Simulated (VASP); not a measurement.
Calculation: PBE GGA, VASP's PBE PAW potentials (set 64) (plane waves; VASP).

The input files of a VASP run:

File KPOINTS:
```
Automatic mesh
0
Gamma
8 8 4
0 0 0
```

**POSCAR**
```
ZrS2
1
    1.8300000000    -3.1696530000     0.0000000000
    1.8300000000     3.1696530000     0.0000000000
    0.0000000000     0.0000000000     5.8200000000
Zr S
1 2
Direct
  0.0000000000   0.0000000000   0.0000000000
  0.3333330000   0.6666670000   0.2500000000
  0.6666670000   0.3333330000   0.7500000000
```

**INCAR**
```
! general
SYSTEM   =  ZrS2
PREC     =  Accurate
ENCUT    =  520
LREAL    =  F
LASPH    =  T

! electronic loop
EDIFF    =  1E-6
NELM     =  100
ALGO     =  Normal
LMAXMIX  =  4

! smearing
ISMEAR   =  0
SIGMA    =  0.05

! functional
GGA      =  PE

! ions
IBRION   =  2
NSW      =  60
ISIF     =  3
EDIFFG   =  -0.01

! output
LWAVE    =  F
LCHARG   =  F
```

POTCAR, in this order: Zr_sv S (PBE.64 set). Program: vasp_std.

Energy and stress use the plane-wave basis of the starting cell. Without a dispersion term in the relaxation, distances and binding between the weakly bound layers, chains or molecules are unreliable, and so is what depends on them.

Q: Estimate the energy per atom (σ→0), volume per atom.

A: 
```
Item                                   Result
---------------------  ----------------------
energy per atom (σ→0)  -689.5 kJ/mol of atoms
volume per atom                 25.64 Å³/atom
```

**OSZICAR**
```
...
DAV:   3    -0.214373201171E+02    0.93166E-06   -0.18211E-06   904   0.961E-03
  23 F= -.21437320E+02 E0= -.21437320E+02  d E =-.810276E-04
       N       E                     dE             d eps       ncg     rms          rms(c)
DAV:   1    -0.214373700179E+02   -0.48969E-04   -0.20850E-03  1144   0.379E-01    0.497E-02
DAV:   2    -0.214373271196E+02    0.42898E-04   -0.16141E-04  1256   0.105E-01    0.226E-02
DAV:   3    -0.214373180338E+02    0.90857E-05   -0.24405E-05  1632   0.326E-02    0.894E-03
DAV:   4    -0.214373179827E+02    0.51160E-07   -0.51973E-06  1400   0.134E-02
  24 F= -.21437318E+02 E0= -.21437318E+02  d E =-.788931E-04
```

The compound is ZrS2 in the 1T layered structure. This run relaxes it. Symmetry was kept, so distortions that lower it aren't found.
